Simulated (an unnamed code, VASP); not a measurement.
# Si57O97 (amorphous SiO1.7): VASP beside the unnamed code, part 2 of 2

Aim: how closely do two programs agree when they are given the same cell, functional and k mesh? Of the first pair: The structure shown is the start of the unnamed-code relaxation below; VASP solves that cell, so the two are compared at the walk's first step.

VASP 6.6.1 and the unnamed code.

So far. Step 3 (VASP: single point, PBE, start cell, pair 1): The run ends at a pressure of 4.76 GPa, with forces up to 0.67 eV/Å.

## 4. Comparison

Known differences besides the potentials themselves: the cutoff is 420 eV in the unnamed code and 520 eV in VASP (PREC = Accurate, projectors in real space). Total energies have different zeros and are not compared.

Forces on 10 of the 154 atoms, those with the largest forces and the largest differences (eV/Å; atoms numbered as in POSCAR):

| atom | unnamed code x, y, z | VASP x, y, z |
| --- | --- | --- |
| Si16 | -0.218, 0.056, 0.007 | -0.300, 0.049, -0.018 |
| Si17 | 0.248, 0.459, 0.308 | 0.270, 0.480, 0.370 |
| Si25 | 0.236, 0.041, -0.155 | 0.287, 0.009, -0.223 |
| Si31 | -0.046, 0.214, 0.500 | -0.071, 0.247, 0.533 |
| Si42 | -0.040, -0.043, 0.257 | -0.041, -0.055, 0.343 |
| Si48 | 0.061, -0.044, 0.527 | 0.076, -0.053, 0.550 |
| O92 | 0.368, 0.059, -0.460 | 0.398, 0.063, -0.483 |
| O95 | -0.015, 0.479, 0.264 | -0.021, 0.510, 0.281 |
| O108 | -0.614, -0.088, -0.093 | -0.657, -0.118, -0.068 |
| O127 | 0.161, -0.288, -0.382 | 0.195, -0.321, -0.414 |

The forces differ by 22 meV/Å r.m.s., which is 10.7 % of the r.m.s. force of 0.202 eV/Å (both taken over all components).

## 5. The unnamed code: relaxation, PBE

This run makes the geometry at which the two programs are then compared.

The structure compared here is the end of the unnamed-code relaxation.

This is the run of step 2 again, met here at its other cell.

## 6. VASP: single point, PBE, relaxed atoms in a fixed cell, pair 2

The same cell, functional, mesh and smearing now go to VASP, with its own data sets.

INCAR reads:

```
SYSTEM = Si57O97
PREC = Accurate
ENCUT = 600
EDIFF = 1E-06
NELM = 120
ISMEAR = 0
SIGMA = 0.025
LREAL = Auto
ALGO = Normal
GGA = PE
NBANDS = 512
LORBIT = 11
LWAVE = .FALSE.
LCHARG = .FALSE.
ISIF = 2
LASPH = .TRUE.
GGA_COMPAT = .FALSE.
EFERMI = MIDGAP
```

POSCAR reads:

```
Si57O97
1.0
   13.0002400000      0.0857800000     -0.0352500000
    0.0857800000     13.1210800000      0.0999000000
   -0.0352500000      0.0999000000     12.8351800000
Si O
57 97
Direct
    0.1823800000      0.2288600000      0.9162700000
    0.8870500000      0.2261600000      0.7507700000
    0.7540300000      0.0153200000      0.1473500000
    0.9361300000      0.5923700000      0.5279200000
    0.5416100000      0.1686600000      0.6241200000
    0.0296500000      0.1712800000      0.0921800000
    0.2112400000      0.5344300000      0.1678400000
    0.3196000000      0.0878700000      0.0767200000
    0.7462400000      0.9059500000      0.3566300000
    0.3306000000      0.4192900000      0.8671100000
    0.7393600000      0.0745800000      0.5242300000
    0.0802400000      0.6107900000      0.3474800000
    0.4791600000      0.3695800000      0.2831700000
    0.5688300000      0.4051500000      0.8263600000
    0.6507400000      0.3287000000      0.1310000000
    0.3651000000      0.9079700000      0.8380300000
    0.4963800000      0.9719700000      0.3012300000
    0.0451300000      0.3532500000      0.8695900000
    0.7396000000      0.0709200000      0.8343800000
    0.9309100000      0.1466400000      0.4187200000
    0.0146100000      0.6377700000      0.1253100000
    0.5826600000      0.5979600000      0.7188200000
    0.9387900000      0.3801300000      0.5715100000
    0.2804900000      0.9113200000      0.0701700000
    0.0894100000      0.1299500000      0.7092900000
    0.5254600000      0.0605800000      0.8675700000
    0.3960200000      0.3992500000      0.6444400000
    0.2257200000      0.5361500000      0.4898600000
    0.8499100000      0.2199500000      0.2132600000
    0.4110700000      0.6681200000      0.5616100000
[... 118 atom lines left out ...]
    0.4178700000      0.8781100000      0.3369400000
    0.3838100000      0.6789900000      0.3043200000
    0.1608300000      0.1484800000      0.8111700000
    0.8635500000      0.8553900000      0.3826400000
    0.0570100000      0.3403700000      0.5492100000
    0.7713300000      0.8044000000      0.5881700000
```

KPOINTS reads:

```
Automatic mesh
0
Gamma
1 1 1
0 0 0
```

The projector-augmented-wave data sets are Si and O (PBE family, release 64).

Launch:

```sh
$ export OMP_NUM_THREADS=3
$ mpirun -np 1 vasp_gam
```

Numbers of over 12 decimals in the logs are rounded to 6 here.

Log:

```text
[... set-up lines as in an earlier step ...]
 entering main loop
       N       E                     dE             d eps       ncg     rms          rms(c)
DAV:   1     0.784821073494E+04    0.78482E+04   -0.50823E+05  1040   0.172E+03
DAV:   2    -0.557020186694E+03   -0.84052E+04   -0.81192E+04  1280   0.385E+02
DAV:   3    -0.129309148485E+04   -0.73607E+03   -0.73046E+03  1200   0.120E+02
DAV:   4    -0.130997659933E+04   -0.16885E+02   -0.16796E+02  1216   0.194E+01
[...]
DAV:  17    -0.115669041305E+04    0.82727E-05   -0.13208E-04  1328   0.300E-02    0.153E-02
DAV:  18    -0.115669041156E+04    0.14839E-05   -0.45334E-05  1192   0.129E-02    0.115E-02
DAV:  19    -0.115669041075E+04    0.81106E-06   -0.52573E-06  1168   0.617E-03
   1 F= -.11566904E+04 E0= -.11566903E+04  d E =-.162709E-03
```

OUTCAR, selected parts (step 6):

```text
  Total       21.0255379     14.3310684     17.1491594      0.5087031     -1.1043177     -1.3087865
  in kB       15.3880152     10.4885164     12.5510000      0.3723059     -0.8082198     -0.9578650
  external PRESSURE =      12.8091772 kB  Pullay stress =       0.0000000 kB

  FREE ENERGIE OF THE ION-ELECTRON SYSTEM (eV)
  ---------------------------------------------------
  free  energy   TOTEN  =     -1156.6904107508 eV

  energy  without entropy=    -1156.6902480421  energy(sigma->0) =    -1156.69032940

[... 1 part as in an earlier step ...]

[... 2 further parts left out ...]
[key lines of the parts left out:]
E-fermi :   4.4561
```

The run ends at a pressure of 1.28 GPa, with forces up to 0.092 eV/Å.

## 7. Differences

What differs besides the data sets and the points named for the pairs above, as far as they apply: the cutoff is 420 eV in the unnamed code and 600 eV in VASP (PREC = Accurate, projectors in real space). Total energies have different zeros and are not compared.

Both answers:

| quantity | unnamed code | VASP | difference |
| --- | --- | --- | --- |
| pressure (GPa) | 1.41 | 1.28 | +0.13 |
| gap on the k mesh (eV) | 0.115 | 0.114 | +0.001 |

Forces on 8 of the 154 atoms, those with the largest forces and the largest differences (eV/Å; atoms numbered as in POSCAR):

| atom | unnamed code x, y, z | VASP x, y, z |
| --- | --- | --- |
| Si13 | -0.015, -0.030, 0.044 | -0.037, -0.082, 0.013 |
| Si16 | 0.011, -0.014, -0.001 | -0.069, -0.012, -0.029 |
| Si25 | 0.005, -0.001, 0.008 | 0.058, -0.031, -0.049 |
| Si39 | -0.001, -0.014, -0.014 | 0.049, -0.014, -0.077 |
| Si42 | 0.001, -0.004, -0.018 | 0.000, -0.024, 0.062 |
| Si44 | 0.020, -0.013, 0.004 | 0.026, -0.037, 0.076 |
| O58 | 0.002, 0.022, 0.004 | -0.045, 0.061, 0.020 |
| O128 | -0.015, -0.001, 0.008 | -0.062, -0.017, 0.048 |

The forces differ by 20 meV/Å r.m.s., which is 87.2 % of the r.m.s. force of 0.023 eV/Å (both taken over all components). A gap on the mesh is an upper bound, since the band edges may lie between its points.

## 8. Results

```json
{
  "r.m.s. force difference (single point, PBE, start cell, pair 1)": "11 % of the r.m.s. force",
  "r.m.s. force difference (single point, PBE, relaxed atoms in a fixed cell, pair 2)": "20 meV/Å"
}
```

The r.m.s. force difference is 11 % of the r.m.s. force (single point, PBE, start cell, pair 1), beyond the 3 % picked in this series as the mark of a large difference. What causes the difference of the single point, PBE, start cell, pair 1 pair stays open here. What causes the difference of the single point, PBE, relaxed atoms in a fixed cell, pair 2 pair stays open here. How closely two codes agree says nothing of how well the functional describes the real material.

[Lines on the potential files, build, host, timing and source positions are cut from VASP's logs without a mark.]

[Logs are printed without paths, hosts, clocks, repeated set-up lines and the standing remarks that a program may print on its own settings, such as how far it seeks lower states.]

[Hosts, paths, dates, database ids (printed as entryN), source tags and the programs' standing remarks are cut or masked in the printed files.]

[VASP runs that did not converge can be left out without a line of their own.]
